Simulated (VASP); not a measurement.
# SrLaCr4 (F-43m) in VASP: single point with LDA

Aim: the single point of SrLaCr4 with LDA.

Everything below comes from runs of VASP 6.6.1. Logs are shortened: lines on timing, memory, paths and dates and some standing lists are left out, and cuts for length are marked.

### Step 1. The cell of the first run

Symmetry: F-43m, No. 216, cubic system. Conventional cell: a = 7.330 Å, b = 7.330 Å, c = 7.330 Å, α = 90.00°, β = 90.00°, γ = 90.00°. Within 4.0 Å of La (site symmetry -43m) lie 12 Cr at 3.04 Å and 4 Sr at 3.17 Å. Sr (site symmetry -43m) has 12 Cr at 3.04 Å and 4 La at 3.17 Å within 4.0 Å. Within 3.4 Å of Cr (site symmetry 3m) lie 6 Cr at 2.58 to 2.61 Å and 3 Sr at 3.04 Å and 3 La at 3.04 Å.

### Step 2. Single point, LDA, collinear spin, ferromagnetic start

The input, INCAR:

```
ALGO = Normal
EDIFF = 1E-7
ENCUT = 520
GGA = CA
ISIF = 2
ISMEAR = -1
ISPIN = 2
LASPH = True
LCHARG = False
LMAXMIX = 6
LORBIT = 11
LREAL = False
LWAVE = False
MAGMOM = 0 0 2.5 2.5 2.5 2.5
NBANDS = 48
NELM = 150
PREC = Accurate
SIGMA = 0.15
```

The input, KPOINTS:

```
k-points
0
Gamma
  6 6 6
```

The input, POSCAR:

```
SrLaCr4
1.0
    0.0000000000      3.6648105716      3.6648105716
    3.6648105716      0.0000000000      3.6648105716
    3.6648105716      3.6648105716      0.0000000000
La Sr Cr
1 1 4
Direct
    0.0000000000      0.0000000000      0.0000000000
    0.2500000000      0.2500000000      0.2500000000
    0.6242588078      0.6242588078      0.6242588078
    0.6242588078      0.6242588078      0.1272235767
    0.1272235767      0.6242588078      0.6242588078
    0.6242588078      0.1272235767      0.6242588078
```

Potentials or basis: VASP PAW LDA potentials, release 64 (La, Sr_sv, Cr_pv).

Command:

```console
cat potpaw_LDA.64/La/POTCAR potpaw_LDA.64/Sr_sv/POTCAR potpaw_LDA.64/Cr_pv/POTCAR > POTCAR
mpirun -np 1 vasp_std > vasp.out
```

OUTCAR:

```text
EDIFF = 1E-7
   ENCUT = 520
   GGA = CA
   ISIF = 2
   ISMEAR = -1
   ISPIN = 2
   LASPH = True
   LORBIT = 11
   LREAL = False
   NELM = 150
   PREC = Accurate

 ion  position               nearest neighbor table
   1  0.000  0.000  0.000-   5 3.04   6 3.04   4 3.04   3 3.04   3 3.04   3 3.04   6 3.04   5 3.04
                             6 3.04   5 3.04   4 3.04   4 3.04   2 3.17   2 3.17   2 3.17   2 3.17
   2  0.250  0.250  0.250-   5 3.04   6 3.04   4 3.04   5 3.04   4 3.04   6 3.04   3 3.04   3 3.04
                             3 3.04   4 3.04   5 3.04   6 3.04   1 3.17   1 3.17   1 3.17   1 3.17
   3  0.624  0.624  0.624-   4 2.58   5 2.58   6 2.58   5 2.61   6 2.61   4 2.61   2 3.04   2 3.04
                             2 3.04   1 3.04   1 3.04   1 3.04
   4  0.624  0.624  0.127-   3 2.58   5 2.58   6 2.58   6 2.61   5 2.61   3 2.61   2 3.04   2 3.04
                             2 3.04   1 3.04   1 3.04   1 3.04
   5  0.127  0.624  0.624-   3 2.58   4 2.58   6 2.58   6 2.61   4 2.61   3 2.61   2 3.04   2 3.04
                             2 3.04   1 3.04   1 3.04   1 3.04
   6  0.624  0.127  0.624-   3 2.58   4 2.58   5 2.58   5 2.61   4 2.61   3 2.61   2 3.04   2 3.04
                             2 3.04   1 3.04   1 3.04   1 3.04

  LATTYP: Found a face centered cubic cell.
 ALAT       =     7.3296211432

  Lattice vectors:

 A1 = (   0.0000000000,   3.6648105716,   3.6648105716)
 A2 = (   3.6648105716,   0.0000000000,   3.6648105716)
 A3 = (   3.6648105716,   3.6648105716,   0.0000000000)

Analysis of symmetry for initial positions (statically):
=====================================================================
 Subroutine PRICEL returns:
 Original cell was already a primitive cell.

 Routine SETGRP: Setting up the symmetry group for a
 face centered cubic supercell.

 Subroutine GETGRP returns: Found 24 space group operations
 (whereof 24 operations were pure point group operations)
 out of a pool of 48 trial point group operations.

The static configuration has the point symmetry T_d .

Analysis of symmetry for dynamics (positions and initial velocities):
=====================================================================
 Subroutine PRICEL returns:
 Original cell was already a primitive cell.

 Routine SETGRP: Setting up the symmetry group for a
 face centered cubic supercell.

 Subroutine GETGRP returns: Found 24 space group operations
 (whereof 24 operations were pure point group operations)
 out of a pool of 48 trial point group operations.

The dynamic configuration has the point symmetry T_d .

Analysis of structural, dynamic, and magnetic symmetry:
=====================================================================
 Subroutine PRICEL returns:
 Original cell was already a primitive cell.

 Routine SETGRP: Setting up the symmetry group for a
 face centered cubic supercell.

 Subroutine GETGRP returns: Found 24 space group operations
 (whereof 24 operations were pure point group operations)
 out of a pool of 48 trial point group operations.

The overall configuration has the point symmetry T_d .

 Subroutine INISYM returns: Found 24 space group operations
 (whereof 24 operations are pure point group operations),
 and found     1 'primitive' translations

----------------------------------------------------------------------------------------

                                     Primitive cell

  volume of cell :      98.4429

  direct lattice vectors                    reciprocal lattice vectors
     0.000000000  3.664810572  3.664810572    -0.136432700  0.136432700  0.136432700
     3.664810572  0.000000000  3.664810572     0.136432700 -0.136432700  0.136432700
     3.664810572  3.664810572  0.000000000     0.136432700  0.136432700 -0.136432700

  length of vectors
     5.182824814  5.182824814  5.182824814     0.236308368  0.236308368  0.236308368

  position of ions in fractional coordinates (direct lattice)
     0.000000000  0.000000000  0.000000000
     0.250000000  0.250000000  0.250000000
     0.624258808  0.624258808  0.624258808
     0.624258808  0.624258808  0.127223577
     0.127223577  0.624258808  0.624258808
     0.624258808  0.127223577  0.624258808

  ion indices of the primitive-cell ions
   primitive index   ion index
                 1           1
                 2           2
                 3           3
                 4           4
                 5           5
                 6           6

----------------------------------------------------------------------------------------

 KPOINTS: k-points

Automatic generation of k-mesh.
 Grid dimensions read from file:
 generate k-points for:    6    6    6

 Generating k-lattice:

  Cartesian coordinates                     Fractional coordinates (reciprocal lattice)
    -0.022738783  0.022738783  0.022738783     0.166666667  0.000000000  0.000000000
     0.022738783 -0.022738783  0.022738783     0.000000000  0.166666667  0.000000000
     0.022738783  0.022738783 -0.022738783     0.000000000  0.000000000  0.166666667

  Length of vectors
     0.039384728  0.039384728  0.039384728

  Shift w.r.t. Gamma in fractional coordinates (k-lattice)
     0.000000000  0.000000000  0.000000000

 Subroutine IBZKPT returns following result:
 ===========================================

 Found     16 irreducible k-points:

 Following reciprocal coordinates:
            Coordinates               Weight
  0.000000  0.000000  0.000000      1.000000
  0.166667  0.000000  0.000000      8.000000
  0.333333  0.000000  0.000000      8.000000
  0.500000  0.000000  0.000000      4.000000
  0.166667  0.166667  0.000000      6.000000
  0.333333  0.166667  0.000000     24.000000
[... 8 lines left out ...]
 -0.333333  0.333333  0.166667     24.000000
 -0.333333  0.500000  0.166667     12.000000
   k-points           NKPTS =     16   k-points in BZ     NKDIM =     16   number of bands    NBANDS=     48
   number of dos      NEDOS =    301   number of ions     NIONS =      6
   total plane-waves  NPLWV =  64000
   dimension x,y,z NGX =    40 NGY =   40 NGZ =   40
   dimension x,y,z NGXF=    80 NGYF=   80 NGZF=   80
   ions per type =               1   1   4
   NGX,Y,Z   is equivalent  to a cutoff of  12.83, 12.83, 12.83 a.u.
   NGXF,Y,Z  is equivalent  to a cutoff of  25.66, 25.66, 25.66 a.u.
 SYSTEM =  unknown system
   PREC   = accura    normal or accurate (medium, high low for compatibility)
   ISTART =      0    job   : 0-new  1-cont  2-samecut
   ICHARG =      2    charge: 1-file 2-atom 10-const
   ISPIN  =      2    spin polarized calculation?
   LNONCOLLINEAR =      F non collinear calculations
   LSORBIT =      F    spin-orbit coupling
   LASPH  =      T    aspherical Exc in radial PAW
   ENCUT  =  520.0 eV  38.22 Ry    6.18 a.u.   9.64  9.64  9.64*2*pi/ulx,y,z
   NELM   =    150;   NELMIN=  2; NELMDL= -5     # of ELM steps
   EDIFF  = 0.1E-06   stopping-criterion for ELM
   LREAL  =      F    real-space projection
   EDIFFG = 0.1E-05   stopping-criterion for IOM
   NSW    =      0    number of steps for IOM
   IBRION =     -1    ionic relax: 0-MD 1-quasi-New 2-CG
   NFREE  =      0    steps in history (QN), initial steepest desc. (CG)
   ISIF   =      2    stress and relaxation
   ISYM   =      2    0-nonsym 1-usesym 2-fastsym
   POTIM  = 0.5000    time-step for ionic-motion
   TEBEG  =    0.0;   TEEND  =   0.0 temperature during run
   PSTRESS=    0.0 pullay stress
   NELECT =      69.0000    total number of electrons
   NUPDOWN=      -1.0000    fix difference up-down
   EMIN   =  10.00;   EMAX   =-10.00  energy-range for DOS
   EFERMI =   0.00;   METHOD = LEGACY
   ISMEAR =    -1;   SIGMA  =   0.15  broadening in eV -4-tet -1-fermi 0-gaus
   EFERMI_NEDOS =   21; number of points for ismear=-14 and -15
   IALGO  =     38    algorithm
   IMIX   =      4    mixing-type and parameters
     AMIX     =   0.40;   BMIX     =  1.00
     AMIX_MAG =   1.60;   BMIX_MAG =  1.00
  volume/ion in A,a.u.               =      16.41       110.72
  Fermi-wavevector in a.u.,A,eV,Ry     =   1.454218  2.748074 28.772940  2.114751
  Thomas-Fermi vector in A             =   2.571395
   LORBIT       =     11    0 simple, 1 ext, 2 COOP (PROOUT), +10 PAW based schemes
   GGA     = CA    functional components
   LHFCALC =     F    Hartree Fock is set to
   AEXX    =    0.0000 exact exchange contribution
   IVDW    =     0    specifies the selected vdW correction
   LEPSILON=     F    determine dielectric tensor
   LRPA    =     F    only Hartree local field effects (RPA)
 spin polarized calculation
  energy-cutoff  :      520.00
  volume of cell :       98.44
 maximum number of plane-waves:      2685
 NGX is ok and might be reduce to    40
   NGX = 19   NGY = 19   NGZ = 19

 number of electron      69.0000000 magnetization      10.0000000

 number of electron      68.9999989 magnetization       0.0001886

 Free energy of the ion-electron system (eV)
  ---------------------------------------------------
  ext. energy  EPLUGINS =         0.00000000
  ---------------------------------------------------
  free energy    TOTEN  =       -45.14685802 eV

  energy without entropy =      -44.50945583  energy(sigma->0) =      -44.82815692

 E-fermi :   8.8040     XC(G=0): -12.3741

 val. band max:        8.7965426084   @ k =   0.1667   0.1667   0.0000
 cond. band min:       8.8100636875   @ k =  -0.1667   0.1667   0.0000
 fundamental gap:      0.0135210791
 Fermi energy:         8.8040105131

 spin component 1

 k-point     1 :       0.0000    0.0000    0.0000
  band No.  band energies     occupation
      1     -33.8251      1.00000
      2     -33.5640      1.00000
      3     -33.5640      1.00000
      4     -33.5640      1.00000
      5     -33.4840      1.00000
      6     -33.4840      1.00000
[... 38 lines left out ...]
     45      11.4529      0.00000
     46      11.4529      0.00000

 k-point     2 :       0.1667    0.0000    0.0000
  band No.  band energies     occupation
      1     -33.7982      1.00000
      2     -33.5557      1.00000
      3     -33.5522      1.00000
      4     -33.5522      1.00000
      5     -33.4770      1.00000
      6     -33.4770      1.00000
[... 678 lines left out ...]
 k-point    16 :      -0.3333    0.5000    0.1667
  band No.  band energies     occupation
      1     -33.5957      1.00000
      2     -33.5800      1.00000
      3     -33.4765      1.00000
      4     -33.4750      1.00000
      5     -33.4070      1.00000
      6     -33.3968      1.00000
[... 38 lines left out ...]
     45      11.8461      0.00000
     46      11.8781      0.00000
 Fermi energy:         8.8040105131

 spin component 2

 k-point     1 :       0.0000    0.0000    0.0000
  band No.  band energies     occupation
      1     -33.8250      1.00000
      2     -33.5640      1.00000
      3     -33.5640      1.00000
      4     -33.5640      1.00000
      5     -33.4840      1.00000
      6     -33.4840      1.00000
[... 38 lines left out ...]
     45      11.4529      0.00000
     46      11.4529      0.00000

 k-point     2 :       0.1667    0.0000    0.0000
  band No.  band energies     occupation
      1     -33.7982      1.00000
      2     -33.5557      1.00000
      3     -33.5521      1.00000
      4     -33.5521      1.00000
      5     -33.4769      1.00000
      6     -33.4769      1.00000
[... 678 lines left out ...]
 k-point    16 :      -0.3333    0.5000    0.1667
  band No.  band energies     occupation
      1     -33.5957      1.00000
      2     -33.5799      1.00000
      3     -33.4764      1.00000
      4     -33.4749      1.00000
      5     -33.4069      1.00000
      6     -33.3967      1.00000
[... 38 lines left out ...]
     45      11.8461      0.00000
     46      11.8782      0.00000
 [bands above 46 left out]

------------------------ aborting loop because EDIFF is reached ----------------------------------------

  FORCE on cell =-STRESS in cart. coord.  units (eV):
  Direction    XX          YY          ZZ          XY          YZ          ZX
  --------------------------------------------------------------------------------------
  -------------------------------------------------------------------------------------
  Total        0.0299959      0.0299959      0.0299959      0.0000000     -0.0000000     -0.0000000
  in kB        0.4881891      0.4881891      0.4881891      0.0000000     -0.0000000     -0.0000000
  external PRESSURE =       0.4881891 kB  Pullay stress =       0.0000000 kB

 VOLUME and BASIS-vectors are now :
 -----------------------------------------------------------------------------
  energy-cutoff  :      520.00
  volume of cell :       98.44
      direct lattice vectors                 reciprocal lattice vectors
     0.000000000  3.664810572  3.664810572    -0.136432700  0.136432700  0.136432700
     3.664810572  0.000000000  3.664810572     0.136432700 -0.136432700  0.136432700
     3.664810572  3.664810572  0.000000000     0.136432700  0.136432700 -0.136432700

 POSITION                                       TOTAL-FORCE (eV/Angst)
 -----------------------------------------------------------------------------------
      0.00000      0.00000      0.00000         0.000000      0.000000      0.000000
      1.83241      1.83241      1.83241         0.000000      0.000000      0.000000
      4.57558      4.57558      4.57558         0.050382      0.050382      0.050382
      2.75404      2.75404      4.57558        -0.050382     -0.050382      0.050382
      4.57558      2.75404      2.75404         0.050382     -0.050382     -0.050382
      2.75404      4.57558      2.75404        -0.050382      0.050382     -0.050382
 -----------------------------------------------------------------------------------
    total drift:                               -0.000000     -0.000000     -0.000000

  FREE ENERGIE OF THE ION-ELECTRON SYSTEM (eV)
  ---------------------------------------------------
  free  energy   TOTEN  =       -45.1468580173 eV

  energy  without entropy=      -44.5094558256  energy(sigma->0) =      -44.82815692

 total charge

# of ion       s       p       d       f       tot
--------------------------------------------------
    1        2.099   5.506   1.184   0.220   9.008
    2        2.080   5.761   0.545   0.000   8.385
    3        0.432   6.254   4.221   0.000  10.907
    4        0.432   6.254   4.221   0.000  10.907
    5        0.432   6.254   4.221   0.000  10.907
    6        0.432   6.254   4.221   0.000  10.907
--------------------------------------------------
tot          5.907  36.283  18.611   0.220  61.020

 magnetization (x)

# of ion       s       p       d       f       tot
--------------------------------------------------
    1        0.000   0.000   0.000   0.000   0.000
    2       -0.000   0.000   0.000   0.000   0.000
    3        0.000  -0.000   0.000   0.000   0.000
    4        0.000  -0.000   0.000   0.000   0.000
    5        0.000  -0.000   0.000   0.000   0.000
    6        0.000  -0.000   0.000   0.000   0.000
--------------------------------------------------
tot         -0.000  -0.000   0.000   0.000   0.000
```

Wall time 5.8 min (1 thread of AMD EPYC 7R43 (Zen 3), shared host); peak memory 0.25 GiB.

What came out:

```yaml
Free_energy: -45.1469 eV
Pressure: 0.0 GPa
Largest_force: 0.087 eV/Å
Net_moment: 0.00 μB per cell
Valence_electrons_inside_the_program's_atomic_spheres: La 9.01; Sr 8.38; Cr 10.91
```

Forces in eV/Å, atoms in the order of the input:
```
La   0.000  0.000  0.000
Sr   0.000  0.000  0.000
Cr   0.050  0.050  0.050
Cr  -0.050 -0.050  0.050
Cr   0.050 -0.050 -0.050
Cr  -0.050  0.050 -0.050
```

Levels at points of the mesh, in eV from the Fermi level:
Spin up:
| k point | band 31 | band 32 | band 33 | band 34 | band 35 | band 36 | band 37 | band 38 |
| --- | --- | --- | --- | --- | --- | --- | --- | --- |
| (0.00, 0.00, 0.00) | -0.25 | -0.25 | 0.78 | 0.78 | 0.78 | 0.92 | 0.92 | 0.92 |
| (0.50, 0.00, 0.00) | -0.86 | -0.83 | -0.83 | -0.61 | 0.03 | 0.03 | 0.76 | 0.90 |
| (0.50, 0.50, 0.00) | -1.01 | -0.78 | -0.78 | -0.62 | -0.36 | -0.36 | 0.14 | 0.14 |
Spin down:
| k point | band 30 | band 31 | band 32 | band 33 | band 34 | band 35 | band 36 | band 37 | band 38 | band 39 |
| --- | --- | --- | --- | --- | --- | --- | --- | --- | --- | --- |
| (0.00, 0.00, 0.00) | -0.93 | -0.25 | -0.25 | 0.78 | 0.78 | 0.78 | 0.92 | 0.92 | 0.92 | 1.04 |
| (0.50, 0.00, 0.00) | -0.86 | -0.86 | -0.83 | -0.83 | -0.61 | 0.03 | 0.03 | 0.76 | 0.90 | 0.90 |
| (0.50, 0.50, 0.00) | -1.01 | -1.01 | -0.78 | -0.78 | -0.62 | -0.36 | -0.36 | 0.14 | 0.14 | 1.12 |

Caveat: the moments typed at the start vanished in this run; spin-orbit coupling is left out, which moves the levels of the heavy elements.
